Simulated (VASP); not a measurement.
# HfBe (Fm-3m) in VASP: a series of runs

The runs below take HfBe through single point, with PBE, RPBE.

Everything below comes from runs of VASP 6.6.1. Logs are shortened: lines on timing, memory, paths and dates and some standing lists are left out, and cuts for length are marked.

## Step 1: The crystal as given

It takes space group Fm-3m (No. 225, cubic). Conventional cell: a = 4.769 Å, b = 4.769 Å, c = 4.769 Å, α = 90.00°, β = 90.00°, γ = 90.00°. Around Hf (site symmetry m-3m) lie 6 Be at 2.38 Å. Be (site symmetry m-3m) is surrounded by 6 Hf at 2.38 Å.

The cell was built by a generator and needn't be a form met in nature.

## Step 2: Single point, PBE

Contents of INCAR:

```
ALGO = Fast ; EDIFF = 1E-6
ENCUT = 520 ; GGA = PE
ISIF = 2 ; ISMEAR = -1
LASPH = T ; LCHARG = F
LREAL = F ; LWAVE = F
NBANDS = 13 ; NELM = 60
PREC = Accurate ; SIGMA = 0.1
```

Contents of KPOINTS:

```
k-points
0
Gamma
  6 6 6
```

Contents of POSCAR:

```
HfBe
1.0
    0.0000000000      2.3845950000      2.3845950000
    2.3845950000      0.0000000000      2.3845950000
    2.3845950000      2.3845950000      0.0000000000
Hf Be
1 1
Direct
    0.5000000000      0.5000000000      0.5000000000
    0.0000000000      0.0000000000      0.0000000000
```

Potentials or basis: VASP PAW PBE potentials, release 64 (Hf_pv, Be).

Started as:

```sh
> cat potpaw_PBE.64/Hf_pv/POTCAR potpaw_PBE.64/Be/POTCAR > POTCAR
> mpirun -np 1 vasp_std > vasp.out
```

OUTCAR:

```text
EDIFF = 1E-6
   ENCUT = 520
   GGA = PE
   ISIF = 2
   ISMEAR = -1
   LASPH = T
   LREAL = F
   NELM = 60
   PREC = Accurate

 ion  position               nearest neighbor table
   1  0.500  0.500  0.500-   2 2.38   2 2.38   2 2.38   2 2.38   2 2.38   2 2.38
   2  0.000  0.000  0.000-   1 2.38   1 2.38   1 2.38   1 2.38   1 2.38   1 2.38

  LATTYP: Found a face centered cubic cell.
 ALAT       =     4.7691900000

  Lattice vectors:

 A1 = (   0.0000000000,   2.3845950000,   2.3845950000)
 A2 = (   2.3845950000,   0.0000000000,   2.3845950000)
 A3 = (   2.3845950000,   2.3845950000,   0.0000000000)

Analysis of symmetry for initial positions (statically):
=====================================================================
 Subroutine PRICEL returns:
 Original cell was already a primitive cell.

 Routine SETGRP: Setting up the symmetry group for a
 face centered cubic supercell.

 Subroutine GETGRP returns: Found 48 space group operations
 (whereof 48 operations were pure point group operations)
 out of a pool of 48 trial point group operations.

The static configuration has the point symmetry O_h .

Analysis of symmetry for dynamics (positions and initial velocities):
=====================================================================
 Subroutine PRICEL returns:
 Original cell was already a primitive cell.

 Routine SETGRP: Setting up the symmetry group for a
 face centered cubic supercell.

 Subroutine GETGRP returns: Found 48 space group operations
 (whereof 48 operations were pure point group operations)
 out of a pool of 48 trial point group operations.

The dynamic configuration has the point symmetry O_h .

 Subroutine INISYM returns: Found 48 space group operations
 (whereof 48 operations are pure point group operations),
 and found     1 'primitive' translations

----------------------------------------------------------------------------------------

                                     Primitive cell

  volume of cell :      27.1190

  direct lattice vectors                    reciprocal lattice vectors
     0.000000000  2.384595000  2.384595000    -0.209679212  0.209679212  0.209679212
     2.384595000  0.000000000  2.384595000     0.209679212 -0.209679212  0.209679212
     2.384595000  2.384595000  0.000000000     0.209679212  0.209679212 -0.209679212

  length of vectors
     3.372326590  3.372326590  3.372326590     0.363175048  0.363175048  0.363175048

  position of ions in fractional coordinates (direct lattice)
     0.500000000  0.500000000  0.500000000
     0.000000000  0.000000000  0.000000000

  ion indices of the primitive-cell ions
   primitive index   ion index
                 1           1
                 2           2

----------------------------------------------------------------------------------------

 KPOINTS: k-points

Automatic generation of k-mesh.
 Grid dimensions read from file:
 generate k-points for:    6    6    6

 Generating k-lattice:

  Cartesian coordinates                     Fractional coordinates (reciprocal lattice)
    -0.034946535  0.034946535  0.034946535     0.166666667  0.000000000  0.000000000
     0.034946535 -0.034946535  0.034946535     0.000000000  0.166666667  0.000000000
     0.034946535  0.034946535 -0.034946535     0.000000000  0.000000000  0.166666667

  Length of vectors
     0.060529175  0.060529175  0.060529175

  Shift w.r.t. Gamma in fractional coordinates (k-lattice)
     0.000000000  0.000000000  0.000000000

 Subroutine IBZKPT returns following result:
 ===========================================

 Found     16 irreducible k-points:

 Following reciprocal coordinates:
            Coordinates               Weight
  0.000000  0.000000  0.000000      1.000000
  0.166667  0.000000  0.000000      8.000000
  0.333333  0.000000  0.000000      8.000000
  0.500000  0.000000  0.000000      4.000000
  0.166667  0.166667  0.000000      6.000000
  0.333333  0.166667  0.000000     24.000000
[... 8 lines left out ...]
 -0.333333  0.333333  0.166667     24.000000
 -0.333333  0.500000  0.166667     12.000000
   k-points           NKPTS =     16   k-points in BZ     NKDIM =     16   number of bands    NBANDS=     13
   number of dos      NEDOS =    301   number of ions     NIONS =      2
   total plane-waves  NPLWV =  21952
   dimension x,y,z NGX =    28 NGY =   28 NGZ =   28
   dimension x,y,z NGXF=    56 NGYF=   56 NGZF=   56
   ions per type =               1   1
   NGX,Y,Z   is equivalent  to a cutoff of  13.80, 13.80, 13.80 a.u.
   NGXF,Y,Z  is equivalent  to a cutoff of  27.61, 27.61, 27.61 a.u.
 SYSTEM =  unknown system
   PREC   = accura    normal or accurate (medium, high low for compatibility)
   ISTART =      0    job   : 0-new  1-cont  2-samecut
   ICHARG =      2    charge: 1-file 2-atom 10-const
   ISPIN  =      1    spin polarized calculation?
   LNONCOLLINEAR =      F non collinear calculations
   LSORBIT =      F    spin-orbit coupling
   LASPH  =      T    aspherical Exc in radial PAW
   ENCUT  =  520.0 eV  38.22 Ry    6.18 a.u.   6.27  6.27  6.27*2*pi/ulx,y,z
   NELM   =     60;   NELMIN=  2; NELMDL= -5     # of ELM steps
   EDIFF  = 0.1E-05   stopping-criterion for ELM
   LREAL  =      F    real-space projection
   EDIFFG = 0.1E-04   stopping-criterion for IOM
   NSW    =      0    number of steps for IOM
   IBRION =     -1    ionic relax: 0-MD 1-quasi-New 2-CG
   NFREE  =      0    steps in history (QN), initial steepest desc. (CG)
   ISIF   =      2    stress and relaxation
   ISYM   =      2    0-nonsym 1-usesym 2-fastsym
   POTIM  = 0.5000    time-step for ionic-motion
   TEBEG  =    0.0;   TEEND  =   0.0 temperature during run
   PSTRESS=    0.0 pullay stress
   NELECT =      12.0000    total number of electrons
   NUPDOWN=      -1.0000    fix difference up-down
   EMIN   =  10.00;   EMAX   =-10.00  energy-range for DOS
   EFERMI =   0.00;   METHOD = LEGACY
   ISMEAR =    -1;   SIGMA  =   0.10  broadening in eV -4-tet -1-fermi 0-gaus
   EFERMI_NEDOS =   21; number of points for ismear=-14 and -15
   IALGO  =     68    algorithm
   IMIX   =      4    mixing-type and parameters
     AMIX     =   0.40;   BMIX     =  1.00
     AMIX_MAG =   1.60;   BMIX_MAG =  1.00
  volume/ion in A,a.u.               =      13.56        91.50
  Fermi-wavevector in a.u.,A,eV,Ry     =   1.247510  2.357452 21.174483  1.556281
  Thomas-Fermi vector in A             =   2.381639
   LORBIT       =      0    0 simple, 1 ext, 2 COOP (PROOUT), +10 PAW based schemes
   GGA     = PE    functional components
   LHFCALC =     F    Hartree Fock is set to
   AEXX    =    0.0000 exact exchange contribution
   IVDW    =     0    specifies the selected vdW correction
   LEPSILON=     F    determine dielectric tensor
   LRPA    =     F    only Hartree local field effects (RPA)
 non-spin polarized calculation
 RMM-DIIS sequential band-by-band and
  energy-cutoff  :      520.00
  volume of cell :       27.12
 maximum number of plane-waves:       745
 NGX is ok and might be reduce to    28
   NGX = 13   NGY = 13   NGZ = 13

 number of electron      11.9999999 magnetization

 Free energy of the ion-electron system (eV)
  ---------------------------------------------------
  ext. energy  EPLUGINS =         0.00000000
  ---------------------------------------------------
  free energy    TOTEN  =       -12.43926642 eV

  energy without entropy =      -12.37849965  energy(sigma->0) =      -12.40888304

 E-fermi :   5.0943     XC(G=0): -11.5778

 val. band max:        5.0502824419   @ k =   0.3333   0.0000   0.0000
 cond. band min:       5.1276546407   @ k =  -0.1667   0.1667   0.0000
 fundamental gap:      0.0773721988
 Fermi energy:         5.0942506805

 k-point     1 :       0.0000    0.0000    0.0000
  band No.  band energies     occupation
      1     -23.9730      2.00000
      2     -23.9730      2.00000
      3     -23.9730      2.00000
      4      -2.7089      2.00000
      5       6.7978      0.00000
      6       6.7978      0.00000
      7       6.7978      0.00000
      8       8.6013      0.00000
      9       8.6013      0.00000
     10      11.1627      0.00000
     11      11.1627      0.00000
     12      11.1627      0.00000
     13      15.9038      0.00000

 k-point     2 :       0.1667    0.0000    0.0000
  band No.  band energies     occupation
      1     -24.1016      2.00000
      2     -23.9882      2.00000
      3     -23.9882      2.00000
      4      -2.0109      2.00000
      5       5.6403      0.00846
      6       6.4473      0.00000
      7       6.4473      0.00000
      8       7.9397      0.00000
      9       7.9397      0.00000
     10      11.5184      0.00000
     11      13.6799      0.00000
     12      13.6799      0.00000
     13      17.5552      0.00000

 k-point     3 :       0.3333    0.0000    0.0000
  band No.  band energies     occupation
      1     -24.3493      2.00000
      2     -24.0183      2.00000
      3     -24.0183      2.00000
      4      -0.3999      2.00000
      5       4.1609      1.99982
      6       5.0503      1.21637
      7       5.0503      1.21637
      8       9.4665      0.00000
      9       9.4665      0.00000
     10      11.7943      0.00000
     11      16.6530      0.00000
     12      17.4389      0.00000
     13      17.4389      0.00000

 k-point     4 :       0.5000    0.0000    0.0000
  band No.  band energies     occupation
      1     -24.4688      2.00000
      2     -24.0333      2.00000
      3     -24.0333      2.00000
      4       0.5628      2.00000
      5       3.6412      2.00000
      6       4.5177      1.99375
      7       4.5177      1.99375
      8      10.7750      0.00000
      9      10.7750      0.00000
     10      12.0772      0.00000
     11      14.3993      0.00000
     12      17.8177      0.00000
     13      17.8177      0.00000

 k-point     5 :       0.1667    0.1667    0.0000
  band No.  band energies     occupation
      1     -24.0931      2.00000
      2     -24.0196      2.00000
      3     -24.0196      2.00000
      4      -1.7656      2.00000
      5       5.6621      0.00682
      6       5.7782      0.00214
      7       6.8641      0.00000
      8       6.8641      0.00000
      9       8.9858      0.00000
     10      12.2968      0.00000
     11      12.2968      0.00000
     12      15.1021      0.00000
     13      18.0952      0.00000
[... 129 lines left out ...]
 k-point    14 :       0.5000    0.3333    0.1667
  band No.  band energies     occupation
      1     -24.3434      2.00000
      2     -24.1784      2.00000
      3     -24.0801      2.00000
      4       1.0693      2.00000
      5       3.4450      2.00000
      6       4.1180      1.99988
      7       5.7818      0.00206
      8       8.7865      0.00000
      9      11.3185      0.00000
     10      12.6221      0.00000
     11      13.0671      0.00000
     12      17.7079      0.00000
     13      19.5072      0.00000

 k-point    15 :      -0.3333    0.3333    0.1667
  band No.  band energies     occupation
      1     -24.3610      2.00000
      2     -24.2367      2.00000
      3     -24.1082      2.00000
      4       2.5120      2.00000
      5       2.5403      2.00000
      6       4.1525      1.99984
      7       5.2876      0.25277
      8       9.7549      0.00000
      9      10.7379      0.00000
     10      11.7078      0.00000
     11      14.4235      0.00000
     12      16.5633      0.00000
     13      18.8597      0.00000

 k-point    16 :      -0.3333    0.5000    0.1667
  band No.  band energies     occupation
      1     -24.3739      2.00000
      2     -24.2307      2.00000
      3     -24.1562      2.00000
      4       1.7862      2.00000
      5       3.8398      1.99999
      6       4.2074      1.99972
      7       5.4621      0.04929
      8       9.8537      0.00000
      9      11.5638      0.00000
     10      11.7639      0.00000
     11      11.8547      0.00000
     12      15.3897      0.00000
     13      21.1668      0.00000

------------------------ aborting loop because EDIFF is reached ----------------------------------------

  FORCE on cell =-STRESS in cart. coord.  units (eV):
  Direction    XX          YY          ZZ          XY          YZ          ZX
  --------------------------------------------------------------------------------------
  -------------------------------------------------------------------------------------
  Total        5.4019107      5.4019107      5.4019107      0.0000000      0.0000000     -0.0000000
  in kB      319.1420990    319.1420990    319.1420990      0.0000000      0.0000000     -0.0000000
  external PRESSURE =     319.1420990 kB  Pullay stress =       0.0000000 kB

 VOLUME and BASIS-vectors are now :
 -----------------------------------------------------------------------------
  energy-cutoff  :      520.00
  volume of cell :       27.12
      direct lattice vectors                 reciprocal lattice vectors
     0.000000000  2.384595000  2.384595000    -0.209679212  0.209679212  0.209679212
     2.384595000  0.000000000  2.384595000     0.209679212 -0.209679212  0.209679212
     2.384595000  2.384595000  0.000000000     0.209679212  0.209679212 -0.209679212

 POSITION                                       TOTAL-FORCE (eV/Angst)
 -----------------------------------------------------------------------------------
      2.38460      2.38460      2.38460         0.000000     -0.000000      0.000000
      0.00000      0.00000      0.00000        -0.000000      0.000000     -0.000000
 -----------------------------------------------------------------------------------
    total drift:                                0.000000      0.000000      0.000000

  FREE ENERGIE OF THE ION-ELECTRON SYSTEM (eV)
  ---------------------------------------------------
  free  energy   TOTEN  =       -12.4392664229 eV

  energy  without entropy=      -12.3784996523  energy(sigma->0) =      -12.40888304
```

It took 7.1 s on 1 thread of Intel Xeon Platinum 8559C (Emerald Rapids), shared host; peak memory 0.15 GiB.

What came out:

* Free energy: -12.4393 eV
* Pressure: 31.9 GPa
* Band gap on the k mesh: none (metal or under the smearing width)

Caveat: the k mesh is coarse (spacing up to 0.38 Å⁻¹), so the values aren't converged; the pressure on the cell as given is tens of GPa. The run has no spin-orbit coupling, so splittings on Hf are missing.

## Step 3: Single point, PBE, non-collinear spin, zero start, spin-orbit coupling

Contents of INCAR:

```
PREC = Accurate
ENCUT = 520
EDIFF = 1E-7
ISMEAR = 1
SIGMA = 0.1
LREAL = False
LASPH = True
NELM = 150
ALGO = Fast
ISIF = 2
LWAVE = False
LCHARG = False
MAGMOM = 0 0 0 0 0 0
LORBIT = 11
LSORBIT = True
GGA_COMPAT = False
LORBMOM = True
LMAXMIX = 4
GGA = PE
NBANDS = 24
```

Contents of KPOINTS:

```
Automatic mesh
0
Gamma
  6 6 6
```

POSCAR is that of step 2.

Potentials or basis: VASP PAW PBE potentials, release 64 (Hf_pv, Be).

Started as:

```sh
> cat potpaw_PBE.64/Hf_pv/POTCAR potpaw_PBE.64/Be/POTCAR > POTCAR
> mpirun -np 1 vasp_ncl > vasp.out
```

OUTCAR:

```text
PREC = Accurate
   ENCUT = 520
   EDIFF = 1E-7
   ISMEAR = 1
   LREAL = False
   LASPH = True
   NELM = 150
   ISIF = 2
   LORBIT = 11
   LSORBIT = True
   GGA = PE

 ion  position               nearest neighbor table
   1  0.500  0.500  0.500-   2 2.38   2 2.38   2 2.38   2 2.38   2 2.38   2 2.38
   2  0.000  0.000  0.000-   1 2.38   1 2.38   1 2.38   1 2.38   1 2.38   1 2.38

  LATTYP: Found a face centered cubic cell.
 ALAT       =     4.7691900000

  Lattice vectors:

 A1 = (   0.0000000000,   2.3845950000,   2.3845950000)
 A2 = (   2.3845950000,   0.0000000000,   2.3845950000)
 A3 = (   2.3845950000,   2.3845950000,   0.0000000000)

Analysis of symmetry for initial positions (statically):
=====================================================================
 Subroutine PRICEL returns:
 Original cell was already a primitive cell.

 Routine SETGRP: Setting up the symmetry group for a
 face centered cubic supercell.

 Subroutine GETGRP returns: Found 48 space group operations
 (whereof 48 operations were pure point group operations)
 out of a pool of 48 trial point group operations.

The static configuration has the point symmetry O_h .

[... 688 lines left out ...]
     0.0000000     0.0000000     0.0000000     0.0000000     0.0000000     0.0000000     0.0000000
     0.0000000     0.0000000     0.0000000     0.0000000     0.0000000     0.0000000     0.0000000
     0.0000000     0.0000000     0.0000000     0.0000000     0.0000000     0.0000000     0.0000000
     0.0000000     0.0000000     0.0000000     0.0000000     0.0000000     0.0000000     0.0000000

 Ion:    2  E_soc:      0.0000575
 l=   1
     0.0000000     0.0000096     0.0000096
     0.0000096     0.0000000     0.0000096
     0.0000096     0.0000096     0.0000000
 l=   2
     0.0000000     0.0000000     0.0000000     0.0000000     0.0000000
     0.0000000     0.0000000     0.0000000     0.0000000     0.0000000
     0.0000000     0.0000000     0.0000000     0.0000000     0.0000000
     0.0000000     0.0000000     0.0000000     0.0000000     0.0000000
     0.0000000     0.0000000     0.0000000     0.0000000     0.0000000
 l=   3
     0.0000000     0.0000000     0.0000000     0.0000000     0.0000000     0.0000000     0.0000000
     0.0000000     0.0000000     0.0000000     0.0000000     0.0000000     0.0000000     0.0000000
     0.0000000     0.0000000     0.0000000     0.0000000     0.0000000     0.0000000     0.0000000
     0.0000000     0.0000000     0.0000000     0.0000000     0.0000000     0.0000000     0.0000000
     0.0000000     0.0000000     0.0000000     0.0000000     0.0000000     0.0000000     0.0000000
     0.0000000     0.0000000     0.0000000     0.0000000     0.0000000     0.0000000     0.0000000
     0.0000000     0.0000000     0.0000000     0.0000000     0.0000000     0.0000000     0.0000000

 total charge

# of ion       s       p       d       tot
------------------------------------------
    1        0.364   6.637   1.771   8.772
    2        0.622   0.718   0.000   1.340
--------------------------------------------------
tot          0.986   7.355   1.771  10.112

 magnetization (x)

# of ion       s       p       d       tot
------------------------------------------
    1        0.000   0.000   0.000   0.000
    2        0.000   0.000   0.000   0.000
--------------------------------------------------
tot          0.000   0.000   0.000   0.000

 magnetization (y)

# of ion       s       p       d       tot
------------------------------------------
    1       -0.000   0.000   0.000   0.000
    2        0.000  -0.000   0.000  -0.000
--------------------------------------------------
tot         -0.000  -0.000   0.000  -0.000

 magnetization (z)

# of ion       s       p       d       tot
------------------------------------------
    1        0.000   0.000  -0.000  -0.000
    2       -0.000  -0.000   0.000  -0.000
--------------------------------------------------
tot          0.000  -0.000  -0.000  -0.000
```

stdout:

```text
POSCAR found type information on POSCAR HfBe
 POSCAR found :  2 types and       2 ions
 scaLAPACK will be used
 LDA part: xc-table for (Slater+PW92), standard interpolation
 POSCAR, INCAR and KPOINTS ok, starting setup
 FFT: planning ... GRIDC
 FFT: planning ... GRID_SOFT
 FFT: planning ... GRID
 WAVECAR not read
 entering main loop
```

Run time: 25 s. Hardware: 1 thread of Intel Xeon Platinum 8559C (Emerald Rapids), shared host; peak memory 0.25 GiB.

Results:

| Property | Result |
| --- | --- |
| Free energy | -13.1074 eV |
| Pressure | 31.2 GPa |
| Net moment | 0.00 μB per cell |
| Valence electrons inside the program's atomic spheres | Hf 8.77; Be 1.34 |

Moments on the atoms (μB; x, y, z):
```
Hf  0.00 0.00 0.00
Be  0.00 0.00 0.00
```

Caveat: the k mesh is coarse (spacing up to 0.38 Å⁻¹), so the values aren't converged; the pressure on the cell as given is tens of GPa.

[end of part 1 of 2]
